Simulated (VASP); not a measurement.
Method: LDA (Ceperley-Alder, Perdew-Zunger), VASP's LDA PAW potentials (set 64) (plane waves; VASP 6.6.1).

VASP ran on this input.

### POSCAR
```
Ge
1
    4.0180249572     0.0000000000     0.0000000000
    0.0000000000     3.9782425319     0.0000000000
    0.0000000000     0.0000000000     5.5950351077
Ge
4
Direct
  1.0000000000   1.0000000000   0.0007550865
  0.5000000000   1.0000000000   0.2492449135
  0.5000000000   0.5000000000   0.5007550865
  1.0000000000   0.5000000000   0.7492449135
```

KPOINTS:
```
Automatic
0
gamma
 8 8 6
```

INCAR:
```
ALGO  =  Normal
EDIFF  =  1E-6
EDIFFG  =  -0.01
ENCUT  =  500
IBRION  =  2
ISIF  =  3
ISMEAR  =  1
LASPH  =  .True.
LATTICE_CONSTRAINTS  =  .FALSE. .FALSE. .TRUE.
LCHARG  =  .False.
LMAXMIX  =  4
LREAL  =  .False.
LWAVE  =  .False.
NELM  =  100
NSW  =  30
PREC  =  Accurate
SIGMA  =  0.1
SYSTEM  =  Ge
```

POTCAR, in this order: Ge_d (LDA.64 set). Program: vasp_std.

Output

**OUTCAR**
```
 ion  position               nearest neighbor table
   1  0.000  0.000  0.001-   4 2.44   4 2.44   2 2.44   2 2.44
   2  0.500  0.000  0.249-   3 2.44   3 2.44   1 2.44   1 2.44
   3  0.500  0.500  0.501-   2 2.44   2 2.44   4 2.44   4 2.44
   4  0.000  0.500  0.749-   1 2.44   1 2.44   3 2.44   3 2.44
  LATTYP: Found a simple orthorhombic cell.
 ALAT       =     3.9782425319
 B/A-ratio  =     1.0100000000
 C/A-ratio  =     1.4064087503
 Subroutine PRICEL returns following result:
  LATTYP: Found a body centered orthorhombic cell.
 ALAT       =     3.9782425319
 B/A-ratio  =     1.0100000000
 C/A-ratio  =     1.4064087503
 Subroutine GETGRP returns: Found  8 space group operations
The static configuration has the point symmetry C_2v.
 The point group associated with its full space group is D_2h.
The dynamic configuration has the point symmetry C_2v.
 Subroutine INISYM returns: Found  8 space group operations
 Subroutine IBZKPT returns following result:
 Found    100 irreducible k-points:

 Following reciprocal coordinates:
            Coordinates               Weight
  0.000000  0.000000  0.000000      1.000000
  0.125000  0.000000  0.000000      2.000000
  0.250000  0.000000  0.000000      2.000000
  0.375000  0.000000  0.000000      2.000000
  0.500000  0.000000  0.000000      1.000000
  0.000000  0.125000  0.000000      2.000000
  0.125000  0.125000  0.000000      4.000000
  0.250000  0.125000  0.000000      4.000000
  0.375000  0.125000  0.000000      4.000000
  0.500000  0.125000  0.000000      2.000000
  0.000000  0.250000  0.000000      2.000000
  0.125000  0.250000  0.000000      4.000000
  0.250000  0.250000  0.000000      4.000000
  0.375000  0.250000  0.000000      4.000000
  0.500000  0.250000  0.000000      2.000000
  0.000000  0.375000  0.000000      2.000000
  0.125000  0.375000  0.000000      4.000000
  0.250000  0.375000  0.000000      4.000000
  0.375000  0.375000  0.000000      4.000000
  0.500000  0.375000  0.000000      2.000000
  0.000000  0.500000  0.000000      1.000000
  0.125000  0.500000  0.000000      2.000000
  0.250000  0.500000  0.000000      2.000000
  0.375000  0.500000  0.000000      2.000000
  0.500000  0.500000  0.000000      1.000000
  0.000000  0.000000  0.166667      2.000000
  0.125000  0.000000  0.166667      4.000000
  0.250000  0.000000  0.166667      4.000000
  0.375000  0.000000  0.166667      4.000000
  0.500000  0.000000  0.166667      2.000000
  0.000000  0.125000  0.166667      4.000000
  0.125000  0.125000  0.166667      8.000000
  0.250000  0.125000  0.166667      8.000000
  0.375000  0.125000  0.166667      8.000000
  0.500000  0.125000  0.166667      4.000000
  0.000000  0.250000  0.166667      4.000000
  0.125000  0.250000  0.166667      8.000000
  0.250000  0.250000  0.166667      8.000000
  0.375000  0.250000  0.166667      8.000000
  0.500000  0.250000  0.166667      4.000000
   k-points           NKPTS =    100   k-points in BZ     NKDIM =    100   number of bands    NBANDS=     33
   number of dos      NEDOS =    301   number of ions     NIONS =      4
   total plane-waves  NPLWV =  37800
   dimension x,y,z NGX =    30 NGY =   30 NGZ =   42
   dimension x,y,z NGXF=    60 NGYF=   60 NGZF=   84
   ions per type =               4
   PREC   = accura    normal or accurate (medium, high low for compatibility)
   ISTART =      0    job   : 0-new  1-cont  2-samecut
   ICHARG =      2    charge: 1-file 2-atom 10-const
   ISPIN  =      1    spin polarized calculation?
   LNONCOLLINEAR =      F non collinear calculations
...
```

**OSZICAR**
```
       N       E                     dE             d eps       ncg     rms          rms(c)
DAV:   1     0.486165891927E+03    0.48617E+03   -0.28503E+04  7347   0.451E+03
DAV:   2     0.608961237251E+02   -0.42527E+03   -0.41913E+03  6608   0.823E+02
DAV:   3    -0.171704903116E+02   -0.78067E+02   -0.77263E+02  7484   0.213E+02
DAV:   4    -0.210504304679E+02   -0.38799E+01   -0.38707E+01  7416   0.570E+01
DAV:   5    -0.211306845995E+02   -0.80254E-01   -0.80231E-01  7795   0.899E+00    0.475E+00
DAV:   6    -0.208929550667E+02    0.23773E+00   -0.11631E-01  7593   0.238E+00    0.273E+00
DAV:   7    -0.207709515599E+02    0.12200E+00   -0.20041E-01  6997   0.250E+00    0.189E-01
DAV:   8    -0.207725604753E+02   -0.16089E-02   -0.13630E-02  7843   0.106E+00    0.885E-02
DAV:   9    -0.207726951908E+02   -0.13472E-03   -0.25991E-04  8099   0.105E-01    0.231E-02
DAV:  10    -0.207726877428E+02    0.74480E-05   -0.20287E-05  8382   0.610E-02    0.127E-02
DAV:  11    -0.207726876725E+02    0.70311E-07   -0.31675E-06  5723   0.194E-02
   1 F= -.20772688E+02 E0= -.20772656E+02  d E =-.207727E+02
```

OUTCAR:
```
------------------------ aborting loop because EDIFF is reached ----------------------------------------
  FORCE on cell =-STRESS in cart. coord.  units (eV):
  Direction    XX          YY          ZZ          XY          YZ          ZX
  --------------------------------------------------------------------------------------
  Total       -0.6054426      0.0258995      0.0388087      0.0000000      0.0000000      0.0000000
  in kB      -10.8461805      0.4639763      0.6952374      0.0000000      0.0000000      0.0000000
  external PRESSURE =      -3.2289889 kB  Pullay stress =       0.0000000 kB
  volume of cell :       89.43
      direct lattice vectors                 reciprocal lattice vectors
     4.018024957  0.000000000  0.000000000     0.248878494  0.000000000  0.000000000
     0.000000000  3.978242532  0.000000000     0.000000000  0.251367279  0.000000000
     0.000000000  0.000000000  5.595035108     0.000000000  0.000000000  0.178729888
 POSITION                                       TOTAL-FORCE (eV/Angst)
 -----------------------------------------------------------------------------------
      0.00000      0.00000      0.00422         0.000000     -0.000000     -0.003249
      2.00901      0.00000      1.39453         0.000000      0.000000      0.003249
      2.00901      1.98912      2.80174        -0.000000     -0.000000     -0.003249
      0.00000      1.98912      4.19205         0.000000      0.000000      0.003249
 -----------------------------------------------------------------------------------
    total drift:                                0.000000      0.000000      0.000000
  FREE ENERGIE OF THE ION-ELECTRON SYSTEM (eV)
  ---------------------------------------------------
  free  energy   TOTEN  =       -20.7726876725 eV

  energy  without entropy=      -20.7725914685  energy(sigma->0) =      -20.77265560

 reached required accuracy - stopping structural energy minimisation
```
(Selected blocks of OUTCAR.)

The compound is Ge in the diamond structure. This cell is a film held at an in-plane strain of +1 % and +0 %.
